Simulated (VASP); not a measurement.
```xyz
2
Lattice="4.5164 0.0000 0.0000 0.0000 4.5164 0.0000 0.0000 0.0000 4.5164" Properties=species:S:1:pos:R:3 pbc="T T T"
Cs     0.0000     0.0000     0.0000
I      2.2582     2.2582     2.2582
```

Calculation: PBEsol GGA, VASP's PBE PAW potentials (set 64) (plane waves; VASP 6.6.1). Numerical set-up: 480 eV cut-off, 6×6×6 Γ-centred mesh, Gaussian smearing of 0.050 eV, potentials Cs_sv I.

Each relaxation starts from this cell; other phases were not tried.

Q: The cell is relaxed at 10 GPa. What happens?

A: The volume per atom goes from 46.06 to 33.05 Å³ (-28.3 %), and the cell becomes a = b = c = 4.043 Å, α = β = γ = 90.00°, space group Pm-3m. The gap on the mesh goes from 3.81 to 3.04 eV.

Q: The cell is relaxed at 15 GPa. What happens?

A: The volume per atom goes from 46.06 to 30.61 Å³ (-33.5 %), and the cell becomes a = b = c = 3.9413 Å, α = β = γ = 90.00°, space group Pm-3m. The gap on the mesh goes from 3.81 to 2.65 eV.

Failed runs are left out, and for metals the shear rows, which the mesh's noise covers.

The compound is CsI in the CsCl type structure.
